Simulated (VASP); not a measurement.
# CdIr (P6/mmm) in VASP: further runs

One crystal, CdIr, is run at these levels: r2SCAN; tasks: relaxation of the atoms, single point.

Everything below comes from runs of VASP 6.6.1. Logs are shortened: lines on timing, memory, paths and dates and some standing lists are left out, and cuts for length are marked.

## Step 1: The structure

The structure is hexagonal, space group P6/mmm (No. 191). Conventional cell: a = 3.285 Å, b = 3.285 Å, c = 4.448 Å, α = 90.00°, β = 90.00°, γ = 120.00°. Cd (site symmetry 6/mmm) is surrounded by 2 Ir at 2.22 Å. Ir (site symmetry 6/mmm) is surrounded by 2 Cd at 2.22 Å.

The cell was built by a generator and needn't be a form met in nature.

## Step 2: Relaxation of the atoms, r2SCAN (atoms moved at random, drawn with an rms of 0.02 Å)

run.py

```python
from ase.calculators.vasp import Vasp
from ase.io import read

atoms = read('POSCAR')
calc = Vasp(
    directory='calc',
    xc='r2scan',
    pp='PBE',
    setups='recommended',
    prec='Accurate',
    encut=520,
    ediff=1e-06,
    ismear=1,
    sigma=0.1,
    lreal=False,
    lasph=True,
    nelm=100,
    algo='Normal',
    isif=2,
    lwave=False,
    lcharg=False,
    lmixtau=True,
    ibrion=2,
    nsw=40,
    ediffg=-0.01,
    kpts=[7, 7, 5],
    gamma=True,
)
atoms.calc = calc

print('energy (eV):', atoms.get_potential_energy())
print('free energy (eV):', atoms.get_potential_energy(force_consistent=True))
print('forces (eV/A):')
print(atoms.get_forces())
print('stress (eV/A^3, Voigt):', atoms.get_stress())
print('Fermi level (eV):', calc.get_fermi_level())
print('cell (A, degrees):', atoms.cell.cellpar())
print('volume (A^3):', atoms.get_volume())
print('scaled positions:')
print(atoms.get_scaled_positions())
```

POSCAR

```
CdIr
1.0
    3.2853797500      0.0000000000      0.0000000000
   -1.6426898800      2.8452223300      0.0000000000
    0.0000000000      0.0000000000      4.4478366900
Cd Ir
1 1
Direct
   -0.0011120000      0.0104320000     -0.0042700000
   -0.0073890000     -0.0014120000      0.5023360000
```

Potentials or basis: VASP PAW PBE potentials, release 64 (Cd, Ir).

Command:

```console
$ python run.py
```

Log:

```text
energy (eV): -71.21806476
free energy (eV): -71.21870505
forces (eV/A):
[[-0.00198575 -0.00073029  0.0046413 ]
 [ 0.00198575  0.00073029 -0.0046413 ]]
stress (eV/A^3, Voigt): [ 1.46988699e-01  1.47013832e-01  9.58860685e-02  1.15591501e-06
 -1.43496040e-06  3.45287962e-05]
Fermi level (eV): 3.27932993
cell (A, degrees): [  3.28537975   3.28537976   4.44783669  90.          90.
 120.00000003]
volume (A^3): 41.57675759711129
scaled positions:
[[0.32927569 0.67117035 0.99895449]
 [0.66222331 0.33784965 0.49911151]]
```

OUTCAR:

```text
ENCUT = 520.000000
   EDIFF = 1.00e-06
   EDIFFG = -1.00e-02
   METAGGA = R2SCAN
   PREC = Accurate
   IBRION = 2
   ISIF = 2
   ISMEAR = 1
   NELM = 100
   NSW = 40
   LASPH = .TRUE.
   LREAL = .FALSE.

 ion  position               nearest neighbor table
   1  0.999  0.010  0.996-   2 2.19   2 2.25
   2  0.993  0.999  0.502-   1 2.19   1 2.25

  LATTYP: Found a hexagonal cell.
 ALAT       =     3.2853797500
 C/A-ratio  =     1.3538272676

  Lattice vectors:

 A1 = (   3.2853797500,   0.0000000000,   0.0000000000)
 A2 = (  -1.6426898800,   2.8452223300,   0.0000000000)
 A3 = (   0.0000000000,   0.0000000000,   4.4478366900)

Analysis of symmetry for initial positions (statically):
=====================================================================
 Subroutine PRICEL returns:
 Original cell was already a primitive cell.

 Routine SETGRP: Setting up the symmetry group for a
 hexagonal supercell.

 Subroutine GETGRP returns: Found  1 space group operations
 (whereof  1 operations were pure point group operations)
 out of a pool of 24 trial point group operations.

The static configuration has the point symmetry C_1 .

Analysis of symmetry for dynamics (positions and initial velocities):
=====================================================================
 Subroutine PRICEL returns:
 Original cell was already a primitive cell.

 Routine SETGRP: Setting up the symmetry group for a
 hexagonal supercell.

 Subroutine GETGRP returns: Found  1 space group operations
 (whereof  1 operations were pure point group operations)
 out of a pool of 24 trial point group operations.

The dynamic configuration has the point symmetry C_1 .

 Subroutine INISYM returns: Found  1 space group operations
 (whereof  1 operations are pure point group operations),
 and found     1 'primitive' translations

----------------------------------------------------------------------------------------

                                     Primitive cell

  volume of cell :      41.5768

  direct lattice vectors                    reciprocal lattice vectors
     3.285379750  0.000000000  0.000000000     0.304378816  0.175733192  0.000000000
    -1.642689880  2.845222330  0.000000000     0.000000000  0.351466383  0.000000000
     0.000000000  0.000000000  4.447836690     0.000000000  0.000000000  0.224828399

  length of vectors
     3.285379750  3.285379757  4.447836690     0.351466383  0.351466383  0.224828399

  position of ions in fractional coordinates (direct lattice)
     0.998888000  0.010432000  0.995730000
     0.992611000  0.998588000  0.502336000

  ion indices of the primitive-cell ions
   primitive index   ion index
                 1           1
                 2           2

----------------------------------------------------------------------------------------

 KPOINTS: KPOINTS created by Atomic Simulation Env

Automatic generation of k-mesh.
 Grid dimensions read from file:
 generate k-points for:    7    7    5

 Generating k-lattice:

[... 61 lines left out ...]
   EDIFF  = 0.1E-05   stopping-criterion for ELM
   LREAL  =      F    real-space projection
   EDIFFG = -.1E-01   stopping-criterion for IOM
   NSW    =     40    number of steps for IOM
   IBRION =      2    ionic relax: 0-MD 1-quasi-New 2-CG
   NFREE  =      1    steps in history (QN), initial steepest desc. (CG)
   ISIF   =      2    stress and relaxation
   ISYM   =      2    0-nonsym 1-usesym 2-fastsym
   POTIM  = 0.5000    time-step for ionic-motion
   TEBEG  =    0.0;   TEEND  =   0.0 temperature during run
   PSTRESS=    0.0 pullay stress
   NELECT =      21.0000    total number of electrons
   NUPDOWN=      -1.0000    fix difference up-down
   EMIN   =  10.00;   EMAX   =-10.00  energy-range for DOS
   EFERMI =   0.00;   METHOD = LEGACY
   ISMEAR =     1;   SIGMA  =   0.10  broadening in eV -4-tet -1-fermi 0-gaus
   EFERMI_NEDOS =   21; number of points for ismear=-14 and -15
   IALGO  =     38    algorithm
   IMIX   =      4    mixing-type and parameters
     AMIX     =   0.40;   BMIX     =  1.00
     AMIX_MAG =   1.60;   BMIX_MAG =  1.00
  volume/ion in A,a.u.               =      20.79       140.29
  Fermi-wavevector in a.u.,A,eV,Ry     =   1.303760  2.463750 23.127056  1.699791
  Thomas-Fermi vector in A             =   2.434741
   LORBIT       =      0    0 simple, 1 ext, 2 COOP (PROOUT), +10 PAW based schemes
   METAGGA = R2SCAN    functional components
   LHFCALC =     F    Hartree Fock is set to
   AEXX    =    0.0000 exact exchange contribution
   IVDW    =     0    specifies the selected vdW correction
   LEPSILON=     F    determine dielectric tensor
   LRPA    =     F    only Hartree local field effects (RPA)
 conjugate gradient relaxation of ions
 non-spin polarized calculation
 Methfessel and Paxton  Order N= 1 SIGMA  =   0.10
  energy-cutoff  :      520.00
  volume of cell :       41.58
 maximum number of plane-waves:      1132
   NGX = 13   NGY = 13   NGZ = 17

--------------------------------------- Ionic step        1  -------------------------------------------

 number of electron      20.9999999 magnetization

 Free energy of the ion-electron system (eV)
  ---------------------------------------------------
  ext. energy  EPLUGINS =         0.00000000
  ---------------------------------------------------
  free energy    TOTEN  =       -67.48271422 eV

  energy without entropy =      -67.48206908  energy(sigma->0) =      -67.48249918

------------------------ aborting loop because EDIFF is reached ----------------------------------------

  FORCE on cell =-STRESS in cart. coord.  units (eV):
  Direction    XX          YY          ZZ          XY          YZ          ZX
  --------------------------------------------------------------------------------------
  -------------------------------------------------------------------------------------
  Total       -5.9166329     -5.9070564     32.8003927      0.0000268      0.0717385      0.0024741
  in kB     -227.9998629   -227.6308321   1263.9765255      0.0010337      2.7644732      0.0953406
  external PRESSURE =     269.4486102 kB  Pullay stress =       0.0000000 kB
[... 89 lines left out ...]
  FREE ENERGIE OF THE ION-ELECTRON SYSTEM (eV)
  ---------------------------------------------------
  free  energy   TOTEN  =       -67.5144254790 eV

  energy  without entropy=      -67.5137724471  energy(sigma->0) =      -67.51420780

[... ionic steps 4 to 28 ...]

--------------------------------------- Ionic step       29  -------------------------------------------

 number of electron      21.0000003 magnetization

------------------------ aborting loop because EDIFF is reached ----------------------------------------
[... 67 lines left out ...]
--------------------------------------- Ionic step       31  -------------------------------------------

 number of electron      21.0000002 magnetization

 Free energy of the ion-electron system (eV)
  ---------------------------------------------------
  ext. energy  EPLUGINS =         0.00000000
  ---------------------------------------------------
  free energy    TOTEN  =       -71.21870505 eV

  energy without entropy =      -71.21678419  energy(sigma->0) =      -71.21806476

 E-fermi :   3.2793     XC(G=0): -12.2787

 val. band max:        3.2562066787   @ k =  -0.1429   0.2857   0.4000
 cond. band min:       3.3090636282   @ k =   0.2857   0.0000   0.4000
 fundamental gap:      0.0528569495
 Fermi energy:         3.2793299265

 k-point     1 :       0.0000    0.0000    0.0000
  band No.  band energies     occupation
      1      -5.4447      2.00000
      2      -5.2152      2.00000
      3      -5.2152      2.00000
      4      -4.8671      2.00000
      5      -4.8663      2.00000
      6      -4.6691      2.00000
      7       0.5730      2.00000
      8       1.7336      2.00000
      9       1.7339      2.00000
     10       2.8842      2.00000
     11       2.8849      2.00000
     12       4.3363     -0.00000
     13       8.5031      0.00000
     14      16.6558      0.00000
[... 377 lines left out ...]
      1      -5.2948      2.00000
      2      -5.2912      2.00000
      3      -5.1044      2.00000
      4      -5.0649      2.00000
      5      -4.9246      2.00000
      6       0.2158      2.00000
      7       1.0459      2.00000
      8       1.1678      2.00000
      9       1.7025      2.00000
     10       2.2501      2.00000
     11       4.4219     -0.00000
     12       5.5132      0.00000
     13       6.4007      0.00000
     14      11.5324      0.00000

 [... further k-points ...]
[... 5 lines left out ...]
  --------------------------------------------------------------------------------------
  -------------------------------------------------------------------------------------
  Total       -6.1113108     -6.1123557     -3.9866301     -0.0014356     -0.0000480      0.0000597
  in kB     -235.5018564   -235.5421244   -153.6264173     -0.0553210     -0.0018515      0.0022991
  external PRESSURE =    -208.2234660 kB  Pullay stress =       0.0000000 kB
[... 17 lines left out ...]
  FREE ENERGIE OF THE ION-ELECTRON SYSTEM (eV)
  ---------------------------------------------------
  free  energy   TOTEN  =       -71.2187050499 eV

  energy  without entropy=      -71.2167841857  energy(sigma->0) =      -71.21806476

 reached required accuracy - stopping structural energy minimisation
```

INCAR:

```text
ENCUT = 520.000000
SIGMA = 0.100000
EDIFF = 1.00e-06
EDIFFG = -1.00e-02
ALGO = Normal
METAGGA = R2SCAN
PREC = Accurate
IBRION = 2
ISIF = 2
ISMEAR = 1
NELM = 100
NSW = 40
LASPH = .TRUE.
LCHARG = .FALSE.
LWAVE = .FALSE.
LMIXTAU = .TRUE.
LREAL = .FALSE.
```

It took 35 min on 1 thread of Intel Xeon Platinum 8559C (Emerald Rapids), shared host; peak memory 0.24 GiB.

Results:

```yaml
Free_energy: -71.2187 eV
Energy_gained_by_relaxing: 1868.0 meV/atom
Ionic_steps: 31
Pressure_after_relaxing: -20.8 GPa
Largest_force_after_relaxing: 0.005 eV/Å
Band_gap_on_the_k_mesh: none (metal or under the smearing width)
```

Forces in eV/Å, atoms in the order of the input:
```
Cd  -0.002 -0.001  0.005
Ir   0.002  0.001 -0.005
```

Stress tensor (GPa, compression positive):
```
-23.55  -0.01   0.00
 -0.01 -23.55   0.00
  0.00   0.00 -15.36
```

Step by step:
```csv
step,energy change (eV),largest force (eV/Å),pressure (GPa)
1,0.0000,2.0778,26.94
2,0.9682,12.3167,34.60
3,-0.0317,0.3783,26.63
4,-0.0317,0.3685,26.64
5,-0.0469,0.6554,26.51
6,-0.1420,1.4814,25.67
7,-0.5316,2.8129,21.72
8,-1.7101,3.4872,9.22
9,-3.4795,1.2473,-16.15
10,-3.5161,0.6889,-16.40
11,-3.5563,0.2666,-17.10
12,-3.5767,0.6737,-17.49
13,-3.5997,0.7387,-17.95
14,-3.6573,0.8340,-19.15
15,-3.3239,2.3697,-13.41
16,-3.6610,0.8358,-19.24
17,-3.6631,0.8430,-19.25
18,-3.7038,0.4632,-20.12
19,-3.7104,0.2972,-20.28
20,-3.7182,0.2331,-20.44
21,-3.7292,0.1512,-20.69
22,-3.7293,0.1585,-20.69
23,-3.7327,0.1051,-20.76
24,-3.7347,0.0612,-20.80
25,-3.7333,0.1072,-20.77
26,-3.7351,0.0537,-20.80
27,-3.7351,0.0539,-20.80
28,-3.7356,0.0337,-20.81
29,-3.7358,0.0307,-20.82
30,-3.7358,0.0349,-20.82
31,-3.7360,0.0051,-20.82
```

Final structure:
```xyz
2
Lattice="3.2854 0.0000 0.0000 -1.6427 2.8452 0.0000 0.0000 0.0000 4.4478" Properties=species:S:1:pos:R:3 pbc="T T T"
Cd   -0.0207    1.9096    4.4432
Ir    1.6207    0.9613    2.2200
```

Caveat: the PAW data sets were made with another functional, which shifts forces and pressure a little. Spin-orbit coupling is left out, which matters for the levels of Ir.

## Step 3: Single point, r2SCAN

INCAR

```
ALGO = Normal
EDIFF = 1E-7
ENCUT = 520
ISIF = 2
ISMEAR = -1
LASPH = T
LCHARG = F
LMIXTAU = T
LREAL = F
LWAVE = F
METAGGA = R2SCAN
NELM = 80
PREC = Accurate
SIGMA = 0.05
```

KPOINTS

```
k-points
0
Gamma
  9 9 6
```

POSCAR

```
CdIr
1.0
    3.2853797500      0.0000000000      0.0000000000
   -1.6426898800      2.8452223300      0.0000000000
    0.0000000000      0.0000000000      4.4478366900
Cd Ir
1 1
Direct
    0.0000000000      0.0000000000      0.0000000000
    0.0000000000      0.0000000000      0.5000000000
```

Potentials or basis: VASP PAW PBE potentials, release 64 (Cd, Ir).

Command:

```console
$ cat potpaw_PBE.64/Cd/POTCAR potpaw_PBE.64/Ir/POTCAR > POTCAR
$ mpirun -np 1 vasp_std > vasp.out
```

OUTCAR:

```text
EDIFF = 1E-7
   ENCUT = 520
   ISIF = 2
   ISMEAR = -1
   LASPH = T
   LREAL = F
   METAGGA = R2SCAN
   NELM = 80
   PREC = Accurate

 ion  position               nearest neighbor table
   1  0.000  0.000  0.000-   2 2.22   2 2.22
   2  0.000  0.000  0.500-   1 2.22   1 2.22

  LATTYP: Found a hexagonal cell.
 ALAT       =     3.2853797500
 C/A-ratio  =     1.3538272676

  Lattice vectors:

 A1 = (   3.2853797500,   0.0000000000,   0.0000000000)
 A2 = (  -1.6426898800,   2.8452223300,   0.0000000000)
 A3 = (   0.0000000000,   0.0000000000,   4.4478366900)

Analysis of symmetry for initial positions (statically):
=====================================================================
 Subroutine PRICEL returns:
 Original cell was already a primitive cell.

 Routine SETGRP: Setting up the symmetry group for a
 hexagonal supercell.

 Subroutine GETGRP returns: Found 24 space group operations
 (whereof 24 operations were pure point group operations)
 out of a pool of 24 trial point group operations.

The static configuration has the point symmetry D_6h.

[... 163 lines left out ...]
 cond. band min:       3.2836714212   @ k =   0.0000   0.0000   0.0000
 fundamental gap:      0.0174046901
 Fermi energy:         3.2733819095

 k-point     1 :       0.0000    0.0000    0.0000
  band No.  band energies     occupation
      1      -7.6058      2.00000
      2      -5.9193      2.00000
      3      -5.9193      2.00000
      4      -5.5132      2.00000
      5      -5.5132      2.00000
      6      -4.4023      2.00000
      7       0.2255      2.00000
      8       2.0304      2.00000
      9       2.0304      2.00000
     10       3.2837      0.89747
     11       3.2837      0.89746
     12       4.7552      0.00000
     13      10.2438      0.00000
     14      15.2862      0.00000
[... 377 lines left out ...]
      1      -7.1264      2.00000
      2      -6.1870      2.00000
      3      -6.1870      2.00000
      4      -5.3591      2.00000
      5      -5.3590      2.00000
      6       0.9778      2.00000
      7       1.3682      2.00000
      8       1.3682      2.00000
      9       2.1382      2.00000
     10       2.1382      2.00000
     11       5.0928      0.00000
     12       6.1338      0.00000
     13       6.1339      0.00000
     14       8.6862      0.00000

 [... further k-points ...]
[... 5 lines left out ...]
  --------------------------------------------------------------------------------------
  -------------------------------------------------------------------------------------
  Total       -6.0225333     -6.0225333     33.0438851      0.0000000     -0.0000000      0.0000000
  in kB     -232.0807792   -232.0807801   1273.3596047      0.0000004     -0.0000000      0.0000000
  external PRESSURE =     269.7326818 kB  Pullay stress =       0.0000000 kB

 VOLUME and BASIS-vectors are now :
 -----------------------------------------------------------------------------
  energy-cutoff  :      520.00
  volume of cell :       41.58
      direct lattice vectors                 reciprocal lattice vectors
     3.285379750  0.000000000  0.000000000     0.304378816  0.175733192  0.000000000
    -1.642689880  2.845222330  0.000000000     0.000000000  0.351466383  0.000000000
     0.000000000  0.000000000  4.447836690     0.000000000  0.000000000  0.224828399

 POSITION                                       TOTAL-FORCE (eV/Angst)
 -----------------------------------------------------------------------------------
      0.00000      0.00000      0.00000        -0.000000      0.000000      0.000000
      0.00000      0.00000      2.22392         0.000000      0.000000      0.000000
 -----------------------------------------------------------------------------------
    total drift:                                0.000000      0.000000      0.000000

  FREE ENERGIE OF THE ION-ELECTRON SYSTEM (eV)
  ---------------------------------------------------
  free  energy   TOTEN  =       -67.5031580387 eV

  energy  without entropy=      -67.4821776962  energy(sigma->0) =      -67.49266787
```

stdout:

```text
POSCAR found type information on POSCAR CdIr
 POSCAR found :  2 types and       2 ions
 scaLAPACK will be used
 -----------------------------------------------------------------------------
|                                                                             |
|                                                                             |
|     You enforced a specific xc type in the INCAR file but a different       |
|     I HOPE YOU KNOW WHAT YOU ARE DOING!                                     |
|                                                                             |
 -----------------------------------------------------------------------------

 LDA part: xc-table for (None), standard interpolation
 POSCAR, INCAR and KPOINTS ok, starting setup
 FFT: planning ... GRIDC
 FFT: planning ... GRID_SOFT
 FFT: planning ... GRID
 WAVECAR not read
 entering main loop
```

Run time: 57 s. Hardware: 1 thread of Intel Xeon Platinum 8559C (Emerald Rapids), shared host; peak memory 0.18 GiB.

What came out:

* Free energy: -67.5032 eV
* Pressure: 27.0 GPa
* Band gap on the k mesh: none (metal or under the smearing width)

Caveat: so large a pressure means that the cell lies far from this level's equilibrium, or that cutoff or potentials fall short; the potentials were made for another functional, which shifts forces and pressure. Spin-orbit coupling is left out, which matters for the levels of Ir.
